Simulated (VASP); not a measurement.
Output of a VASP run:

File OSZICAR:
```
       N       E                     dE             d eps       ncg     rms          rms(c)
DAV:   1     0.204502941080E+03    0.20450E+03   -0.15009E+04  1696   0.225E+03
DAV:   2     0.113121699230E+02   -0.19319E+03   -0.19143E+03  1694   0.442E+02
DAV:   3    -0.736338692033E+01   -0.18676E+02   -0.18529E+02  1916   0.146E+02
DAV:   4    -0.795966527170E+01   -0.59628E+00   -0.59531E+00  1904   0.282E+01
DAV:   5    -0.798363013888E+01   -0.23965E-01   -0.23964E-01  2308   0.522E+00    0.341E+00
DAV:   6    -0.792058357549E+01    0.63047E-01   -0.39949E-02  2102   0.294E+00    0.196E+00
DAV:   7    -0.789160702527E+01    0.28977E-01   -0.63720E-02  1794   0.294E+00    0.178E-01
DAV:   8    -0.789413467147E+01   -0.25276E-02   -0.79221E-03  1812   0.114E+00    0.700E-02
DAV:   9    -0.789485378714E+01   -0.71912E-03   -0.11342E-03  1852   0.191E-01    0.163E-02
DAV:  10    -0.789489072598E+01   -0.36939E-04   -0.67475E-05  2194   0.640E-02    0.817E-03
DAV:  11    -0.789489929814E+01   -0.85722E-05   -0.22949E-05  1726   0.223E-02    0.204E-03
DAV:  12    -0.789489943511E+01   -0.13697E-06   -0.51526E-07  1456   0.497E-03    0.729E-04
DAV:  13    -0.789489948083E+01   -0.45717E-07   -0.19223E-07  1346   0.295E-03
   1 F= -.78948995E+01 E0= -.78949756E+01  d E =0.228321E-03
```

**OUTCAR**
```
------------------------ aborting loop because EDIFF is reached ----------------------------------------
  FORCE on cell =-STRESS in cart. coord.  units (eV):
  Direction    XX          YY          ZZ          XY          YZ          ZX
  --------------------------------------------------------------------------------------
  Total        1.1792486      1.1792486      1.1792486      0.0000000      0.0000000     -0.0000000
  in kB       28.5503958     28.5503958     28.5503958      0.0000000      0.0000000     -0.0000000
  external PRESSURE =      28.5503958 kB  Pullay stress =       0.0000000 kB
  volume of cell :       66.18
      direct lattice vectors                 reciprocal lattice vectors
     0.000000000  3.210391046  3.210391046    -0.155744267  0.155744267  0.155744267
     3.210391046  0.000000000  3.210391046     0.155744267 -0.155744267  0.155744267
     3.210391046  3.210391046  0.000000000     0.155744267  0.155744267 -0.155744267
 POSITION                                       TOTAL-FORCE (eV/Angst)
 -----------------------------------------------------------------------------------
      0.00000      0.00000      0.00000         0.000000      0.000000      0.000000
      1.60520      1.60520      1.60520        -0.000000     -0.000000     -0.000000
 -----------------------------------------------------------------------------------
    total drift:                                0.000000      0.000000     -0.000000
  FREE ENERGIE OF THE ION-ELECTRON SYSTEM (eV)
  ---------------------------------------------------
  free  energy   TOTEN  =        -7.8948994808 eV

  energy  without entropy=       -7.8951278020  energy(sigma->0) =       -7.89497559
```
(Selected blocks of OUTCAR.)

**POSCAR**
```
Sn
1
    0.0000000000     3.2103910460     3.2103910460
    3.2103910460     0.0000000000     3.2103910460
    3.2103910460     3.2103910460     0.0000000000
Sn
2
Direct
  0.0000000000   0.0000000000   0.0000000000
  0.2500000000   0.2500000000   0.2500000000
```

### Question
Write an INCAR and KPOINTS that could have produced this output.

### Answer
One answer among several that fit: the input of the run itself, AM05 GGA, plane waves, VASP's PBE PAW potentials (set 64).

### KPOINTS
```
Automatic mesh
0
Gamma
10 10 10
0 0 0
```

### INCAR
```
# general
SYSTEM  = Sn
PREC    = Accurate
ENCUT   = 520
LREAL   = .FALSE.
LASPH   = .TRUE.

# electronic loop
EDIFF   = 1E-7
NELM    = 100
ALGO    = Normal
LMAXMIX = 4

# smearing
ISMEAR  = 1
SIGMA   = 0.1

# functional
GGA     = AM

# ions
ISIF    = 2

# output
LWAVE   = .FALSE.
LCHARG  = .FALSE.
```

POTCAR, in this order: Sn_d (PBE.64 set). Program: vasp_std.

The compound is Sn in the diamond structure, grey tin, stable below 13 °C. This cell is one point of a volume scan, at 0.94 of the reference volume.
